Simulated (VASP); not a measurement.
# SnBiO2 (P6_3/mmc) in VASP: single point with PBE

Aim: the single point of SnBiO2 with PBE.

Everything below comes from runs of VASP 6.6.1. Logs are shortened: lines on timing, memory, paths and dates and some standing lists are left out, and cuts for length are marked.

## Step 1: The crystal as given

The structure is hexagonal, space group P6_3/mmc (No. 194). Conventional cell: a = 3.265 Å, b = 3.265 Å, c = 9.330 Å, α = 90.00°, β = 90.00°, γ = 120.00°. Around Sn (site symmetry -3m) lie 6 O at 2.19 Å and 2 Bi at 2.33 Å. Bi (site symmetry -6m2) is surrounded by 6 O at 2.24 Å and 2 Sn at 2.33 Å. O (site symmetry 3m) has 3 Sn at 2.19 Å and 3 Bi at 2.24 Å and 1 O at 2.42 Å as nearest neighbours.

The cell was built by a generator and needn't be a form met in nature.

## Step 2: Single point, PBE

Contents of INCAR:

```
ALGO = Normal
EDIFF = 1E-7
ENCUT = 520
GGA = PE
ISIF = 2
ISMEAR = 0
LASPH = True
LCHARG = True
LELF = True
LREAL = False
LVHAR = True
LWAVE = False
NBANDS = 51
NELM = 100
PREC = Accurate
SIGMA = 0.1
```

Contents of KPOINTS:

```
k-points
0
Gamma
  6 6 2
```

Contents of POSCAR:

```
SnBiO2
1.0
    3.2645725300      0.0000000000      0.0000000000
   -1.6322862600      2.8272027400      0.0000000000
    0.0000000000      0.0000000000      9.3301685300
Sn Bi O
2 2 4
Direct
    0.0000000000      0.0000000000      0.0000000000
    0.0000000000      0.0000000000      0.5000000000
    0.0000000000      0.0000000000      0.2500000000
    0.0000000000      0.0000000000      0.7500000000
    0.6666666700      0.3333333300      0.8797321000
    0.3333333300      0.6666666700      0.1202679000
    0.3333333300      0.6666666700      0.3797321000
    0.6666666700      0.3333333300      0.6202679000
```

Potentials or basis: VASP PAW PBE potentials, release 64 (Sn_d, Bi_d, O).

Command:

```
$ cat potpaw_PBE.64/Sn_d/POTCAR potpaw_PBE.64/Bi_d/POTCAR potpaw_PBE.64/O/POTCAR > POTCAR
$ mpirun -np 1 vasp_std > vasp.out
```

OUTCAR:

```text
EDIFF = 1E-7
   ENCUT = 520
   GGA = PE
   ISIF = 2
   ISMEAR = 0
   LASPH = True
   LREAL = False
   NELM = 100
   PREC = Accurate

 ion  position               nearest neighbor table
   1  0.000  0.000  0.000-   5 2.19   6 2.19   6 2.19   5 2.19   5 2.19   6 2.19   3 2.33   4 2.33

   2  0.000  0.000  0.500-   7 2.19   8 2.19   7 2.19   8 2.19   8 2.19   7 2.19   3 2.33   4 2.33

   3  0.000  0.000  0.250-   6 2.24   7 2.24   6 2.24   7 2.24   6 2.24   7 2.24   1 2.33   2 2.33

   4  0.000  0.000  0.750-   5 2.24   8 2.24   5 2.24   8 2.24   5 2.24   8 2.24   1 2.33   2 2.33

   5  0.667  0.333  0.880-   1 2.19   1 2.19   1 2.19   4 2.24   4 2.24   4 2.24
   6  0.333  0.667  0.120-   1 2.19   1 2.19   1 2.19   3 2.24   3 2.24   3 2.24
   7  0.333  0.667  0.380-   2 2.19   2 2.19   2 2.19   3 2.24   3 2.24   3 2.24
   8  0.667  0.333  0.620-   2 2.19   2 2.19   2 2.19   4 2.24   4 2.24   4 2.24

  LATTYP: Found a hexagonal cell.
 ALAT       =     3.2645725300
 C/A-ratio  =     2.8580061997

  Lattice vectors:

 A1 = (   3.2645725300,   0.0000000000,   0.0000000000)
 A2 = (  -1.6322862600,   2.8272027400,   0.0000000000)
 A3 = (   0.0000000000,   0.0000000000,   9.3301685300)

Analysis of symmetry for initial positions (statically):
=====================================================================
 Subroutine PRICEL returns:
 Original cell was already a primitive cell.

 Routine SETGRP: Setting up the symmetry group for a
 hexagonal supercell.

 Subroutine GETGRP returns: Found 24 space group operations
 (whereof 12 operations were pure point group operations)
 out of a pool of 24 trial point group operations.

The static configuration has the point symmetry D_3d.
 The point group associated with its full space group is D_6h.

Analysis of symmetry for dynamics (positions and initial velocities):
=====================================================================
 Subroutine PRICEL returns:
 Original cell was already a primitive cell.

 Routine SETGRP: Setting up the symmetry group for a
 hexagonal supercell.

 Subroutine GETGRP returns: Found 24 space group operations
 (whereof 12 operations were pure point group operations)
 out of a pool of 24 trial point group operations.

The dynamic configuration has the point symmetry D_3d.
 The point group associated with its full space group is D_6h.

 Subroutine INISYM returns: Found 24 space group operations
 (whereof 12 operations are pure point group operations),
 and found     1 'primitive' translations

----------------------------------------------------------------------------------------

                                     Primitive cell

  volume of cell :      86.1138

  direct lattice vectors                    reciprocal lattice vectors
     3.264572530  0.000000000  0.000000000     0.306318818  0.176853252  0.000000000
    -1.632286260  2.827202740  0.000000000     0.000000000  0.353706505  0.000000000
     0.000000000  0.000000000  9.330168530     0.000000000  0.000000000  0.107179200

  length of vectors
     3.264572530  3.264572524  9.330168530     0.353706504  0.353706505  0.107179200

  position of ions in fractional coordinates (direct lattice)
     0.000000000  0.000000000  0.000000000
     0.000000000  0.000000000  0.500000000
     0.000000000  0.000000000  0.250000000
     0.000000000  0.000000000  0.750000000
     0.666666670  0.333333330  0.879732100
     0.333333330  0.666666670  0.120267900
     0.333333330  0.666666670  0.379732100
     0.666666670  0.333333330  0.620267900

  ion indices of the primitive-cell ions
   primitive index   ion index
                 1           1
                 2           2
                 3           3
                 4           4
                 5           5
                 6           6
                 7           7
                 8           8

----------------------------------------------------------------------------------------

 KPOINTS: k-points

Automatic generation of k-mesh.
 Grid dimensions read from file:
 generate k-points for:    6    6    2

 Generating k-lattice:

  Cartesian coordinates                     Fractional coordinates (reciprocal lattice)
     0.051053136  0.029475542  0.000000000     0.166666667 -0.000000000  0.000000000
     0.000000000  0.058951084  0.000000000     0.000000000  0.166666667  0.000000000
     0.000000000  0.000000000  0.053589600     0.000000000  0.000000000  0.500000000

  Length of vectors
     0.058951084  0.058951084  0.053589600

  Shift w.r.t. Gamma in fractional coordinates (k-lattice)
     0.000000000  0.000000000  0.000000000

 Subroutine IBZKPT returns following result:
 ===========================================

 Found     14 irreducible k-points:

 Following reciprocal coordinates:
            Coordinates               Weight
  0.000000  0.000000  0.000000      1.000000
  0.166667  0.000000  0.000000      6.000000
  0.333333  0.000000  0.000000      6.000000
  0.500000  0.000000  0.000000      3.000000
  0.166667  0.166667  0.000000      6.000000
  0.333333  0.166667  0.000000     12.000000
  0.333333  0.333333  0.000000      2.000000
  0.000000  0.000000  0.500000      1.000000
  0.166667  0.000000  0.500000      6.000000
  0.333333  0.000000  0.500000      6.000000
  0.500000  0.000000  0.500000      3.000000
  0.166667  0.166667  0.500000      6.000000
  0.333333  0.166667  0.500000     12.000000
  0.333333  0.333333  0.500000      2.000000
   k-points           NKPTS =     14   k-points in BZ     NKDIM =     14   number of bands    NBANDS=     51
   number of dos      NEDOS =    301   number of ions     NIONS =      8
   total plane-waves  NPLWV =  40320
   dimension x,y,z NGX =    24 NGY =   24 NGZ =   70
   dimension x,y,z NGXF=    48 NGYF=   48 NGZF=  140
   ions per type =               2   2   4
   NGX,Y,Z   is equivalent  to a cutoff of  12.22, 12.22, 12.47 a.u.
   NGXF,Y,Z  is equivalent  to a cutoff of  24.44, 24.44, 24.95 a.u.
 SYSTEM =  unknown system
   PREC   = accura    normal or accurate (medium, high low for compatibility)
   ISTART =      0    job   : 0-new  1-cont  2-samecut
   ICHARG =      2    charge: 1-file 2-atom 10-const
   ISPIN  =      1    spin polarized calculation?
   LNONCOLLINEAR =      F non collinear calculations
   LSORBIT =      F    spin-orbit coupling
   LASPH  =      T    aspherical Exc in radial PAW
   ENCUT  =  520.0 eV  38.22 Ry    6.18 a.u.   6.07  6.07 17.35*2*pi/ulx,y,z
   NELM   =    100;   NELMIN=  2; NELMDL= -5     # of ELM steps
   EDIFF  = 0.1E-06   stopping-criterion for ELM
   LREAL  =      F    real-space projection
   EDIFFG = 0.1E-05   stopping-criterion for IOM
   NSW    =      0    number of steps for IOM
   IBRION =     -1    ionic relax: 0-MD 1-quasi-New 2-CG
   NFREE  =      0    steps in history (QN), initial steepest desc. (CG)
   ISIF   =      2    stress and relaxation
   ISYM   =      2    0-nonsym 1-usesym 2-fastsym
   POTIM  = 0.5000    time-step for ionic-motion
   TEBEG  =    0.0;   TEEND  =   0.0 temperature during run
   PSTRESS=    0.0 pullay stress
   NELECT =      82.0000    total number of electrons
   NUPDOWN=      -1.0000    fix difference up-down
   EMIN   =  10.00;   EMAX   =-10.00  energy-range for DOS
   EFERMI =   0.00;   METHOD = LEGACY
   ISMEAR =     0;   SIGMA  =   0.10  broadening in eV -4-tet -1-fermi 0-gaus
   EFERMI_NEDOS =   21; number of points for ismear=-14 and -15
   IALGO  =     38    algorithm
   IMIX   =      4    mixing-type and parameters
     AMIX     =   0.40;   BMIX     =  1.00
     AMIX_MAG =   1.60;   BMIX_MAG =  1.00
  volume/ion in A,a.u.               =      10.76        72.64
  Fermi-wavevector in a.u.,A,eV,Ry     =   1.610603  3.043599 35.294088  2.594042
  Thomas-Fermi vector in A             =   2.706127
   LORBIT       =      0    0 simple, 1 ext, 2 COOP (PROOUT), +10 PAW based schemes
   GGA     = PE    functional components
   LHFCALC =     F    Hartree Fock is set to
   AEXX    =    0.0000 exact exchange contribution
   IVDW    =     0    specifies the selected vdW correction
   LEPSILON=     F    determine dielectric tensor
   LRPA    =     F    only Hartree local field effects (RPA)
 non-spin polarized calculation
 Gauss-broadening in eV      SIGMA  =   0.10
  energy-cutoff  :      520.00
  volume of cell :       86.11
 maximum number of plane-waves:      2358
   NGX = 13   NGY = 13   NGZ = 35

 number of electron      82.0000031 magnetization

 Free energy of the ion-electron system (eV)
  ---------------------------------------------------
  ext. energy  EPLUGINS =         0.00000000
  ---------------------------------------------------
  free energy    TOTEN  =       -19.47501149 eV

  energy without entropy =      -19.43541403  energy(sigma->0) =      -19.45521276

 E-fermi :  16.1686     XC(G=0): -13.3602

 val. band max:       16.1656112918   @ k =   0.3333   0.1667   0.0000
 cond. band min:      16.1720048251   @ k =   0.3333   0.1667   0.0000
 fundamental gap:      0.0063935333
 Fermi energy:        16.1686016742

 k-point     1 :       0.0000    0.0000    0.0000
  band No.  band energies     occupation
      1     -10.0654      2.00000
      2      -9.0624      2.00000
      3      -8.8450      2.00000
      4      -8.8450      2.00000
      5      -8.5658      2.00000
      6      -8.5658      2.00000
[... 43 lines left out ...]
     50      23.3540      0.00000
     51      23.9165      0.00000

 k-point     2 :       0.1667    0.0000    0.0000
  band No.  band energies     occupation
      1     -10.0470      2.00000
      2      -9.0812      2.00000
      3      -9.0279      2.00000
      4      -8.8656      2.00000
      5      -8.7827      2.00000
      6      -8.7538      2.00000
[... 640 lines left out ...]
 k-point    14 :       0.3333    0.3333    0.5000
  band No.  band energies     occupation
      1      -9.5662      2.00000
      2      -9.5662      2.00000
      3      -9.4287      2.00000
      4      -9.4287      2.00000
      5      -9.0390      2.00000
      6      -9.0390      2.00000
[... 43 lines left out ...]
     50      21.5415      0.00000
     51      25.2799      0.00000

------------------------ aborting loop because EDIFF is reached ----------------------------------------

  FORCE on cell =-STRESS in cart. coord.  units (eV):
  Direction    XX          YY          ZZ          XY          YZ          ZX
  --------------------------------------------------------------------------------------
  -------------------------------------------------------------------------------------
  Total       62.8769253     62.8769252    128.8005402      0.0000001      0.0000000      0.0000000
  in kB     1169.8471345   1169.8471316   2396.3789915      0.0000021      0.0000000      0.0000000
  external PRESSURE =    1578.6910859 kB  Pullay stress =       0.0000000 kB

 VOLUME and BASIS-vectors are now :
 -----------------------------------------------------------------------------
  energy-cutoff  :      520.00
  volume of cell :       86.11
      direct lattice vectors                 reciprocal lattice vectors
     3.264572530  0.000000000  0.000000000     0.306318818  0.176853252  0.000000000
    -1.632286260  2.827202740  0.000000000     0.000000000  0.353706505  0.000000000
     0.000000000  0.000000000  9.330168530     0.000000000  0.000000000  0.107179200

 POSITION                                       TOTAL-FORCE (eV/Angst)
 -----------------------------------------------------------------------------------
      0.00000      0.00000      0.00000         0.000000      0.000000      0.000000
      0.00000      0.00000      4.66508         0.000000      0.000000      0.000000
      0.00000      0.00000      2.33254        -0.000000      0.000000      0.000000
      0.00000      0.00000      6.99763         0.000000     -0.000000      0.000000
      1.63229      0.94240      8.20805        -0.000000     -0.000000      3.290754
     -0.00000      1.88480      1.12212         0.000000      0.000000     -3.290754
     -0.00000      1.88480      3.54296         0.000000      0.000000      3.290754
      1.63229      0.94240      5.78720         0.000000      0.000000     -3.290754
 -----------------------------------------------------------------------------------
    total drift:                                0.000000      0.000000      0.000000

  FREE ENERGIE OF THE ION-ELECTRON SYSTEM (eV)
  ---------------------------------------------------
  free  energy   TOTEN  =       -19.4750114931 eV

  energy  without entropy=      -19.4354140265  energy(sigma->0) =      -19.45521276
```

Run time: 59 s. Hardware: 1 thread of Intel Xeon Platinum 8488C (Sapphire Rapids), shared host; peak memory 0.21 GiB.

Results:

```yaml
Free_energy: -19.4750 eV
Pressure: 157.9 GPa
Largest_force: 3.291 eV/Å
Band_gap_on_the_k_mesh: none (metal or under the smearing width)
```

Forces in eV/Å, atoms in the order of the input:
```
Sn   0.000  0.000  0.000
Sn   0.000  0.000  0.000
Bi   0.000  0.000  0.000
Bi   0.000  0.000  0.000
O    0.000  0.000  3.291
O    0.000  0.000 -3.291
O    0.000  0.000  3.291
O    0.000  0.000 -3.291
```

Stress tensor (GPa, compression positive):
```
116.98   0.00   0.00
  0.00 116.98   0.00
  0.00   0.00 239.64
```

Caveat: the k mesh is coarse (spacing up to 0.37 Å⁻¹), so the values aren't converged; the pressure on the cell as given is tens of GPa; spin-orbit coupling is left out, which moves the levels of the heavy elements; forces of over 1 eV/Å show positions far from the minimum, so gaps and moduli don't describe the material at rest.
